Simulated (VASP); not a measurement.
Output of a VASP run:

### OSZICAR
```
       N       E                     dE             d eps       ncg     rms          rms(c)
DAV:   1     0.220850183398E+03    0.22085E+03   -0.92605E+03   764   0.948E+02
DAV:   2     0.143068791250E+02   -0.20654E+03   -0.20394E+03   932   0.275E+02
DAV:   3    -0.911801130217E+01   -0.23425E+02   -0.23351E+02   816   0.104E+02
DAV:   4    -0.100408981374E+02   -0.92289E+00   -0.92178E+00  1020   0.290E+01
DAV:   5    -0.100498546813E+02   -0.89565E-02   -0.89558E-02   962   0.222E+00    0.387E+00
DAV:   6    -0.991496500372E+01    0.13489E+00   -0.32051E-01   874   0.443E+00    0.255E+00
DAV:   7    -0.990851661348E+01    0.64484E-02   -0.20115E-01   876   0.256E+00    0.538E-01
DAV:   8    -0.990262286092E+01    0.58938E-02   -0.38073E-02   742   0.165E+00    0.329E-01
DAV:   9    -0.990286426160E+01   -0.24140E-03   -0.27784E-03   726   0.302E-01    0.450E-02
DAV:  10    -0.990288359480E+01   -0.19333E-04   -0.24056E-04  1006   0.105E-01    0.360E-02
DAV:  11    -0.990290259196E+01   -0.18997E-04   -0.12904E-05   448   0.327E-02    0.127E-02
DAV:  12    -0.990291588417E+01   -0.13292E-04   -0.33529E-06   396   0.151E-02    0.114E-02
DAV:  13    -0.990292245774E+01   -0.65736E-05   -0.13250E-06   390   0.125E-02
   1 F= -.99029225E+01 E0= -.99029225E+01  d E =-.990292E+01
       N       E                     dE             d eps       ncg     rms          rms(c)
DAV:   1    -0.990578425185E+01   -0.28684E-02   -0.10767E-01   704   0.220E+00    0.147E-01
DAV:   2    -0.990548999718E+01    0.29425E-03   -0.56098E-03   824   0.655E-01    0.912E-02
DAV:   3    -0.990516048400E+01    0.32951E-03   -0.35387E-04   940   0.232E-01    0.362E-02
DAV:   4    -0.990509268448E+01    0.67800E-04   -0.10007E-04  1006   0.116E-01    0.879E-03
DAV:   5    -0.990509208687E+01    0.59761E-06   -0.77240E-06   400   0.246E-02
   2 F= -.99050921E+01 E0= -.99050921E+01  d E =-.216963E-02
       N       E                     dE             d eps       ncg     rms          rms(c)
DAV:   1    -0.991425876869E+01   -0.91661E-02   -0.96817E-01   684   0.660E+00    0.441E-01
DAV:   2    -0.991146515746E+01    0.27936E-02   -0.50925E-02   830   0.179E+00    0.274E-01
DAV:   3    -0.990853271147E+01    0.29324E-02   -0.31754E-03   870   0.610E-01    0.108E-01
DAV:   4    -0.990796714764E+01    0.56556E-03   -0.85634E-04  1028   0.324E-01    0.289E-02
DAV:   5    -0.990797006188E+01   -0.29142E-05   -0.79021E-05   744   0.687E-02
   3 F= -.99079701E+01 E0= -.99079701E+01  d E =-.504760E-02
```

### OUTCAR
```
------------------------ aborting loop because EDIFF is reached ----------------------------------------
  FORCE on cell =-STRESS in cart. coord.  units (eV):
  Direction    XX          YY          ZZ          XY          YZ          ZX
  --------------------------------------------------------------------------------------
  Total        0.0467909      0.0467909      0.1141312     -0.0000000      0.0000000      0.0000000
  in kB        0.2250697      0.2250697      0.5489850     -0.0000000      0.0000000      0.0000000
  external PRESSURE =       0.3330415 kB  Pullay stress =       0.0000000 kB
  volume of cell :      333.08
      direct lattice vectors                 reciprocal lattice vectors
     4.450800481 -0.000000000  0.000000000     0.224678685  0.129718294  0.000000000
    -2.225400241  3.854506438  0.000000000     0.000000000  0.259436588  0.000000000
    -0.000000000  0.000000000 19.415457758     0.000000000  0.000000000  0.051505353
  FREE ENERGIE OF THE ION-ELECTRON SYSTEM (eV)
  ---------------------------------------------------
  free  energy   TOTEN  =        -9.9079700619 eV

  energy  without entropy=       -9.9079700619  energy(sigma->0) =       -9.90797006

 reached required accuracy - stopping structural energy minimisation
```
(Selected blocks of OUTCAR.)

File POSCAR:
```
PbI2 monolayer
1
    4.4710648273    -0.0000000000     0.0000000000
   -2.2355324137     3.8720558719     0.0000000000
    0.0000000000     0.0000000000    19.2398620552
I Pb
2 1
Direct
  0.6666670000   0.3333330000   0.4052420000
  0.3333330000   0.6666670000   0.5947580000
  0.0000000000   0.0000000000   0.5000000000
```

Task: Reconstruct the remaining input files.

Result: Several could match; the one computed here: the input of the run itself, LDA (Ceperley-Alder, Perdew-Zunger), plane waves, VASP's LDA PAW potentials (set 64).

### INCAR
```
! general
SYSTEM   =  PbI2 monolayer
PREC     =  Normal
ENCUT    =  400
LREAL    =  .FALSE.
LASPH    =  .TRUE.

! electronic loop
EDIFF    =  1E-5
NELM     =  100
NELMIN   =  4
ALGO     =  Normal
LMAXMIX  =  4

! smearing
ISMEAR   =  0
SIGMA    =  0.05

! ions
IBRION   =  2
NSW      =  50
ISIF     =  4
EDIFFG   =  -0.03

! output
LWAVE    =  .TRUE.
LCHARG   =  .FALSE.
```

KPOINTS:
```
K-points
0
Gamma
 12 12 1
```

POTCAR, in this order: I Pb_d (LDA.64 set). Program: vasp_std.

The cell is a sheet with vacuum, built from PbI2 (1T layered).
